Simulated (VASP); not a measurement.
Wanted: the native input for a VASP 6.6.1 run.

* Task: relaxation of the atoms
* Functional: PBE
* Potentials or basis: VASP PAW PBE potentials, release 64 (Cr_pv, Te)
* Cutoff: 520 eV
* k mesh: 12 × 12 × 8
* Occupations: fermi-dirac, width 0.05 eV
* Spin: collinear spin, ferromagnetic start
* Starting moments: [3.0, 0.0, 0.0] μB
* Further INCAR settings: ALGO = Normal; EDIFF = 1e-06; IBRION = 2; EDIFFG = -0.01; NSW = 40

The structure of CrTe2 lies in POSCAR:

```
CrTe2
1.0
    3.7900000000      0.0000000000      0.0000000000
   -1.8950000000      3.2822362803      0.0000000000
    0.0000000000      0.0000000000      6.1300000000
Cr Te
1 2
Direct
    0.0000000000      0.0000000000      0.0000000000
    0.3333333333      0.6666666667      0.2530000000
    0.6666666667      0.3333333333      0.7470000000
```

The cell was built by a generator and isn't the measured one.

The input as run:

INCAR

```
PREC = Accurate ; ENCUT = 520
EDIFF = 1E-6 ; ISMEAR = -1
SIGMA = 0.05 ; LREAL = F
LASPH = T ; NELM = 120
ALGO = Normal ; ISIF = 2
LWAVE = F ; LCHARG = F
ISPIN = 2 ; MAGMOM = 3 0 0
LORBIT = 11 ; LMAXMIX = 4
GGA = PE ; IBRION = 2
NSW = 40 ; EDIFFG = -0.01
```

KPOINTS

```
regular mesh
0
Gamma
  12 12 8
```

Potentials or basis: VASP PAW PBE potentials, release 64 (Cr_pv, Te).

Command:

```console
$ cat potpaw_PBE.64/Cr_pv/POTCAR potpaw_PBE.64/Te/POTCAR > POTCAR
$ mpirun -np 1 vasp_std > vasp.out
```

It gave:

| Property | Result |
| --- | --- |
| Energy gained by relaxing | 0.2 meV/atom |
| Ionic steps | 3 |
| Pressure after relaxing | 1.2 GPa |
| Band gap on the k mesh | none (metal or under the smearing width) |
| Net moment | 2.44 μB per cell |
| Site moments | Cr +2.73; Te -0.17 μB |
| Valence electrons inside the program's atomic spheres | Cr 10.68; Te 3.38 |

Caveat: this functional lacks dispersion, which binds the layers, so the pressure and a relaxed spacing across them are unreliable; a cell with one magnetic atom can't hold antiferromagnetic order, which such compounds often take.

Run time: 3.3 min on 1 thread of Intel(R) Xeon(R) 6975P-C (Granite Rapids), with other jobs on the host, peak memory 0.42 GiB.
